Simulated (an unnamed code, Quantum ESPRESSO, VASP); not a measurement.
**One structure in several programs: KCrF₆ (P1, 8 atoms in the cell)**

Self-consistent single point, at a second geometry (atoms moved at random). First geometry:

```
CELL_PARAMETERS angstrom
      3.64953     2.10705     2.36799
     -3.64953     2.10705     2.36799
      0.00000    -4.21411     2.36799
ATOMIC_POSITIONS crystal
  K  0.00000 0.00000 0.00000
  Cr 0.50000 0.50000 0.50000
  F  0.58298 0.26425 0.21942
  F  0.41702 0.73575 0.78058
  F  0.21942 0.58298 0.26425
  F  0.78058 0.41702 0.73575
  F  0.26425 0.21942 0.58298
  F  0.73575 0.78058 0.41702
```
Moments meant for the start (each program seeds them in its own way; μB, in the order of the atoms K Cr F F F F F F): 0.0 3.0 0.0 0.0 0.0 0.0 0.0 0.0.

Second geometry:
```xyz
8
Lattice="3.6495 2.1071 2.3680 -3.6495 2.1071 2.3680 0.0000 -4.2141 2.3680" Properties=species:S:1:pos:R:3 pbc="T T T"
K      0.0356    -0.0166     0.0193
Cr    -0.0194    -0.0127     3.5833
F      1.1223     0.8613     2.5970
F     -1.1599    -0.8248     4.6282
F     -1.3138     0.5473     2.4378
F      1.3023    -0.6162     4.5474
F      0.2098    -1.3823     2.4500
F     -0.1768     1.4440     4.6009
```
Moments meant for the start (each program seeds them in its own way; μB, in the order of the atoms K Cr F F F F F F): 0.0 3.0 0.0 0.0 0.0 0.0 0.0 0.0.

Shared settings, as the unnamed code writes them: kpoints.mp_grid.grid = 3 3 3; scf.occupations.method = fermi_dirac; scf.occupations.width = 0.02 eV. Potentials and cutoffs stand in the table.

```json
[
 {"code": "unnamed code", "model": "PBEsol, PAW files made with PBE", "ΔF from the first geometry (meV/atom)": "11.4", "pressure (GPa)": "0.33", "largest force (eV/Å)": "1.245", "size of the net moment (μB/atom)": "0.13", "cutoff": "default"},
 {"code": "Quantum ESPRESSO", "model": "PBEsol, PseudoDojo standard norm-conserving (PBESOL) pseudopotentials", "ΔF from the first geometry (meV/atom)": "11.5", "pressure (GPa)": "0.51", "largest force (eV/Å)": "1.258", "size of the net moment (μB/atom)": "0.12", "cutoff": "95 Ry"},
 {"code": "VASP", "model": "PBEsol, VASP's PBE PAW potentials (set 64)", "ΔF from the first geometry (meV/atom)": "11.9", "pressure (GPa)": "-9.06", "largest force (eV/Å)": "1.294", "size of the net moment (μB/atom)": "0.12", "cutoff": "400 eV"}
]
```

Size of the force on each atom (eV/Å): Sizes of forces hide their directions.

| code | K1 | Cr2 | F3 | F4 | F5 | F6 | F7 | F8 |
|---|---|---|---|---|---|---|---|---|
| unnamed code | 0.055 | 1.245 | 0.562 | 0.284 | 0.775 | 0.481 | 0.521 | 0.327 |
| Quantum ESPRESSO | 0.055 | 1.258 | 0.529 | 0.270 | 0.807 | 0.461 | 0.539 | 0.355 |
| VASP | 0.054 | 1.294 | 0.723 | 0.393 | 0.697 | 0.632 | 0.474 | 0.224 |

On the unnamed code's run: with one magnetic atom in the cell only a parallel order is possible.

The spread over the programs that give each value: ΔF from the first geometry within 0.5 meV/atom; pressure within 9.57 GPa; largest force within 0.049 eV/Å; size of the net moment within 0.01 μB/atom.

The unnamed code's pressure is given at a fixed set of plane waves, as the other plane-wave codes print theirs; with its correction for the finite basis it is 0.75 GPa (the shift of 0.42 GPa shows how far the cutoff is from converged). In the pressure, VASP (by 9.39) lies more than 1 GPa from the median of the plane-wave programs. In the force vectors, VASP (by 0.164) lies more than 0.08 eV/Å from the median of the plane-wave programs.

The shared mesh is coarse (it stands for a supercell whose shortest vector is 15 Å), so the values are not converged in it.

VASP's run is marked for a possible Pulay error in its stress at this cutoff; no cutoff test was made.

The starting cell comes from a database of computed structures (which also holds hypothetical and non-ambient phases and stackings), without a prior relaxation at this level. For this run, on top of that: atoms moved at random.

Left out of this page: SIESTA (not drawn, or without a comparable value).

Keys are those of the unnamed code.
